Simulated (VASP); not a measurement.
Method: PBE GGA, VASP's PBE PAW potentials (set 64) (plane waves; VASP).

A VASP calculation is set up with these files.

**POSCAR**
```
Ni3Al
1
    3.5640942688     0.0712818854     0.0000000000
    0.0712818854     3.5640942688     0.0000000000
    0.0000000000     0.0000000000     3.5640942688
Al Ni
1 3
Direct
  0.0000000000   0.0000000000   0.0000000000
  0.0000000000   0.5000000000   0.5000000000
  0.5000000000   0.0000000000   0.5000000000
  0.5000000000   0.5000000000   0.0000000000
```

INCAR:
```
SYSTEM = Ni3Al
PREC = Accurate
ENCUT = 480
EDIFF = 1E-7
NELM = 100
ALGO = Normal
LREAL = .FALSE.
LASPH = .TRUE.
ISMEAR = 1
SIGMA = 0.1
GGA = PE
LMAXMIX = 4
ISPIN = 2
MAGMOM = -0.0 0.3 0.3 0.3
LORBIT = 10
LWAVE = .FALSE.
LCHARG = .FALSE.
ISIF = 2
```

File KPOINTS:
```
Automatic mesh
0
Gamma
8 8 8
0 0 0
```

POTCAR, in this order: Al Ni (PBE.64 set). Program: vasp_std.

What VASP printed:

OSZICAR:
```
       N       E                     dE             d eps       ncg     rms          rms(c)
DAV:   1     0.185316299150E+03    0.18532E+03   -0.13933E+04  8424   0.197E+03
DAV:   2    -0.157387052108E+02   -0.20106E+03   -0.19436E+03  8416   0.361E+02
DAV:   3    -0.258110228286E+02   -0.10072E+02   -0.92119E+01  9112   0.107E+02
DAV:   4    -0.260505551150E+02   -0.23953E+00   -0.23692E+00  9676   0.153E+01
DAV:   5    -0.260580347560E+02   -0.74796E-02   -0.74770E-02  9940   0.250E+00    0.195E+01
DAV:   6    -0.271570359974E+02   -0.10990E+01   -0.76479E+01  9360   0.142E+02    0.213E+01
DAV:   7    -0.218886823436E+02    0.52684E+01   -0.22085E+01  9260   0.761E+01    0.238E+00
DAV:   8    -0.218786193845E+02    0.10063E-01   -0.48109E-01  8924   0.601E+00    0.154E+00
DAV:   9    -0.218637624757E+02    0.14857E-01   -0.58006E-02 11516   0.477E+00    0.945E-01
DAV:  10    -0.218622488537E+02    0.15136E-02   -0.13376E-02 10944   0.389E+00    0.621E-01
DAV:  11    -0.218640141257E+02   -0.17653E-02   -0.43985E-03 10412   0.130E+00    0.235E-01
DAV:  12    -0.218640636471E+02   -0.49521E-04   -0.35227E-03 10316   0.896E-01    0.149E-01
DAV:  13    -0.218642675450E+02   -0.20390E-03   -0.38254E-04  9736   0.365E-01    0.532E-02
DAV:  14    -0.218642732062E+02   -0.56613E-05   -0.38511E-05 11216   0.774E-02    0.315E-02
DAV:  15    -0.218642760754E+02   -0.28692E-05   -0.69387E-06 10248   0.392E-02    0.895E-03
DAV:  16    -0.218642763332E+02   -0.25782E-06   -0.20833E-06  9508   0.208E-02    0.367E-03
DAV:  17    -0.218642762444E+02    0.88878E-07   -0.11420E-07  5424   0.489E-03
   1 F= -.21864276E+02 E0= -.21863886E+02  d E =-.117040E-02  mag=     0.7421
```

File OUTCAR:
```
------------------------ aborting loop because EDIFF is reached ----------------------------------------
  FORCE on cell =-STRESS in cart. coord.  units (eV):
  Direction    XX          YY          ZZ          XY          YZ          ZX
  --------------------------------------------------------------------------------------
  Total        0.2636439      0.2636439      0.1229995     -1.4630427      0.0000000      0.0000000
  in kB        9.3337134      9.3337134      4.3545173    -51.7957113      0.0000000      0.0000000
  external PRESSURE =       7.6739813 kB  Pullay stress =       0.0000000 kB
  volume of cell :       45.26
      direct lattice vectors                 reciprocal lattice vectors
     3.564094269  0.071281885  0.000000000     0.280688468 -0.005613769  0.000000000
     0.071281885  3.564094269  0.000000000    -0.005613769  0.280688468  0.000000000
     0.000000000  0.000000000  3.564094269     0.000000000  0.000000000  0.280576193
 POSITION                                       TOTAL-FORCE (eV/Angst)
 -----------------------------------------------------------------------------------
      0.00000      0.00000      0.00000        -0.000000      0.000000      0.000000
      0.03564      1.78205      1.78205        -0.000000      0.000000      0.000000
      1.78205      0.03564      1.78205        -0.000000      0.000000      0.000000
      1.81769      1.81769      0.00000         0.000000     -0.000000      0.000000
 -----------------------------------------------------------------------------------
    total drift:                                0.000000      0.000000      0.000000
  FREE ENERGIE OF THE ION-ELECTRON SYSTEM (eV)
  ---------------------------------------------------
  free  energy   TOTEN  =       -21.8642762444 eV

  energy  without entropy=      -21.8631058450  energy(sigma->0) =      -21.86388611

 total charge

# of ion       s       p       d       tot
------------------------------------------
    1        0.409   0.391   0.000   0.800
    2        0.492   0.514   8.380   9.386
    3        0.492   0.514   8.380   9.386
    4        0.492   0.514   8.380   9.387
--------------------------------------------------
tot          1.886   1.933  25.140  28.959

 magnetization (x)

# of ion       s       p       d       tot
------------------------------------------
    1       -0.000  -0.008   0.000  -0.009
    2       -0.003  -0.009   0.277   0.265
    3       -0.003  -0.009   0.277   0.265
    4       -0.003  -0.010   0.277   0.264
--------------------------------------------------
tot         -0.010  -0.037   0.831   0.785
```
(Selected blocks of OUTCAR.)

The compound is Ni3Al in the L1_2 structure. This cell was strained or had an atom moved on purpose.
